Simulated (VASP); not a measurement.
All values below come from HSE06 screened hybrid, VASP's PBE PAW potentials (set 64) (plane waves; VASP).

VASP input:

**INCAR**
```
SYSTEM = B31N31
PREC = Normal
ENCUT = 400
EDIFF = 1E-5
NELM = 50
ALGO = Normal
LREAL = Auto
LASPH = .TRUE.
ISMEAR = 0
SIGMA = 0.05
GGA = PE
LWAVE = .FALSE.
LCHARG = .FALSE.
NELMIN = 4
ISYM = 0
NELECT = 250.0
HFSCREEN = 0.2
AEXX = 0.25
LHFCALC = .TRUE.
PRECFOCK = Fast
ISIF = 0
```

File KPOINTS:
```
Regular mesh
0
gamma
  1 1 1
```

POSCAR:
```
B31N31
1
    7.2488848260     0.0000000000     0.0000000000
    0.0000000000     7.2488848260     0.0000000000
    0.0000000000     0.0000000000     7.2488848260
B N
31 31
Direct
  0.4989583058   0.9994664372   0.9995025747
  0.7485708850   0.2510058328   0.9989303721
  0.7486696296   0.9988363186   0.2510451252
  0.0000027333   0.9996050230   0.9995975455
  0.2502312567   0.2494159194   0.9999171813
  0.5001092460   0.4995378035   0.9992780181
  0.7501604711   0.7493849096   0.9998231713
  0.2502826581   0.9998322393   0.2495481580
  0.5005452916   0.2473049405   0.2474160133
  0.7524318708   0.4992697029   0.2472148791
  0.5000980280   0.9992591053   0.4995178690
  0.7522165236   0.2473587759   0.4990203364
  0.7500755265   0.9999157911   0.7492795884
  0.0001787827   0.5006629982   0.9994945756
  0.2507696642   0.7488332880   0.9991403735
  0.0007993455   0.2509873649   0.2510207362
  0.2544304490   0.5044998557   0.2548792165
  0.4951339812   0.7452244002   0.2548129955
  0.0001430020   0.9994580742   0.5007013896
  0.2542518075   0.2547316237   0.5045893702
  0.7448136391   0.7452688241   0.5045414570
  0.2507167169   0.9990526579   0.7489101902
  0.4950135813   0.2547910177   0.7452587383
  0.7447498701   0.5045438561   0.7452279063
  0.9998370826   0.7493555435   0.2495294436
  0.0003617857   0.4994691355   0.4995094497
  0.2551148536   0.7444827168   0.4956700876
  0.9996371221   0.2494801018   0.7494140016
  0.2549624698   0.4955293019   0.7446346356
  0.5039771360   0.7445729410   0.7445961231
  0.0005296288   0.7488651716   0.7489087357
  0.6250947264   0.1259359003   0.1259899094
  0.8736547858   0.3745226461   0.1259349154
  0.8736971165   0.1259580016   0.3744837109
  0.1245954347   0.1250817799   0.1251242019
  0.3779072211   0.3751243841   0.1271274169
  0.6245081631   0.6217721014   0.1270390909
  0.8745262876   0.8750274564   0.1251314721
  0.3778597133   0.1270646326   0.3752100679
  0.8725974854   0.6217555138   0.3751593631
  0.6244390152   0.1271297272   0.6216863396
  0.8724542150   0.3751729957   0.6217210911
  0.8744050647   0.1251471405   0.8750297728
  0.1229193560   0.6245879897   0.1228000154
  0.3750315561   0.8767284302   0.1227852348
  0.1252966189   0.3751343366   0.3752163756
  0.3654547085   0.6341983631   0.3648747475
  0.6244791335   0.8743268787   0.3751678985
  0.1228086177   0.1227218548   0.6246750374
  0.3652459325   0.3647603098   0.6343598825
  0.6347649876   0.6342695339   0.6343255315
  0.8768364591   0.8767332754   0.6246651767
  0.3749681109   0.1227070203   0.8768056583
  0.6244159191   0.3751679549   0.8743656044
  0.8768686276   0.6246178840   0.8767596236
  0.1221691386   0.8774824479   0.3745890506
  0.1247209005   0.6238277837   0.6239276795
  0.3757022846   0.8748463428   0.6239444249
  0.1220646373   0.3744674980   0.8775496851
  0.3756872517   0.6238744682   0.8748927976
  0.6251007985   0.8775530829   0.8774927081
  0.1250833886   0.8745385934   0.8745872583
```

POTCAR, in this order: B N (PBE.64 set). Program: vasp_gam. Read from the step before: WAVECAR.

The resulting files:

OSZICAR:
```
       N       E                     dE             d eps       ncg     rms          rms(c)
DAV:   1    -0.606161287554E+03   -0.60616E+03   -0.75803E+00   318   0.831E+00    0.264E+00
DAV:   2    -0.606195777509E+03   -0.34490E-01   -0.14151E-01   351   0.980E-01    0.171E+00
DAV:   3    -0.606174672697E+03    0.21105E-01   -0.15300E-02   351   0.361E-01    0.968E-01
DAV:   4    -0.606169432235E+03    0.52405E-02   -0.84879E-03   366   0.233E-01    0.544E-01
DAV:   5    -0.606168135926E+03    0.12963E-02   -0.13718E-03   369   0.962E-02    0.307E-01
DAV:   6    -0.606167695227E+03    0.44070E-03   -0.30780E-04   366   0.497E-02    0.167E-01
DAV:   7    -0.606167568359E+03    0.12687E-03   -0.10170E-04   369   0.295E-02    0.886E-02
DAV:   8    -0.606167532114E+03    0.36244E-04   -0.21708E-05   234   0.153E-02    0.494E-02
DAV:   9    -0.606167521341E+03    0.10774E-04   -0.83609E-06   222   0.100E-02    0.267E-02
DAV:  10    -0.606167518499E+03    0.28420E-05   -0.23581E-06   189   0.500E-03
   1 F= -.60616752E+03 E0= -.60616752E+03  d E =-.417315E-11
```

### OUTCAR
```
------------------------ aborting loop because EDIFF is reached ----------------------------------------
  volume of cell :      380.90
      direct lattice vectors                 reciprocal lattice vectors
     7.248884826  0.000000000  0.000000000     0.137952254  0.000000000  0.000000000
     0.000000000  7.248884826  0.000000000     0.000000000  0.137952254  0.000000000
     0.000000000  0.000000000  7.248884826     0.000000000  0.000000000  0.137952254
  FREE ENERGIE OF THE ION-ELECTRON SYSTEM (eV)
  ---------------------------------------------------
  free  energy   TOTEN  =      -606.1675184988 eV

  energy  without entropy=     -606.1675184988  energy(sigma->0) =     -606.16751850

  exchange ACFDT corr.  =         0.00000000  see jH, gK, PRB 81, 115126
```
(Selected blocks of OUTCAR.)

File OUTCAR:
```
 val. band max:        7.3837402509   @ k =   0.0000   0.0000   0.0000

 cond. band min:      11.9552647970   @ k =   0.0000   0.0000   0.0000


 Fermi energy:         7.6249405057

 k-point     1 :       0.0000    0.0000    0.0000
  band No.  band energies     occupation
      1     -15.9850      2.00000
      2     -14.0223      2.00000
      3     -14.0211      2.00000
      4     -13.8913      2.00000
      5     -13.8906      2.00000
      6     -13.8638      2.00000
      7     -13.5629      2.00000
      8     -12.2661      2.00000
      9     -12.2657      2.00000
     10     -12.1936      2.00000
     11     -12.1919      2.00000
     12     -12.1816      2.00000
     13     -12.1063      2.00000
     14     -12.1061      2.00000
     15     -12.1008      2.00000
     16     -12.0340      2.00000
     17     -12.0327      2.00000
     18     -11.9369      2.00000
     19     -11.7711      2.00000
     20     -11.2889      2.00000
     21     -11.2880      2.00000
     22     -11.0703      2.00000
     23     -10.1858      2.00000
     24     -10.1857      2.00000
     25     -10.0643      2.00000
     26      -9.9097      2.00000
     27      -9.7917      2.00000
     28      -9.7652      2.00000
     29      -9.7641      2.00000
     30      -9.1458      2.00000
     31      -9.1453      2.00000
     32      -5.5759      2.00000
     33      -5.3874      2.00000
     34      -5.3868      2.00000
     35      -5.3676      2.00000
     36      -3.6864      2.00000
     37      -3.6754      2.00000
     38      -3.6752      2.00000
     39      -3.1494      2.00000
     40      -2.4319      2.00000
     41      -2.4310      2.00000
     42      -2.3978      2.00000
     43      -2.3967      2.00000
     44      -2.3525      2.00000
     45      -2.3507      2.00000
     46      -2.3039      2.00000
     47      -2.3026      2.00000
     48      -2.1778      2.00000
     49      -2.1761      2.00000
     50      -2.1756      2.00000
     51      -2.1736      2.00000
...
```

The cell is charged, with a uniform compensating background. The supercell is sampled at Γ alone, which is coarse: total energies, pressure and levels can be off, energies of defects by several tenths of an eV.

The cell is a supercell with a defect, built from BN (zinc blende): vac_B-vac_N, charge -2. The cell's shape comes from a PBE relaxation. The run is not spin-polarised, so no state with unpaired spins was tried.
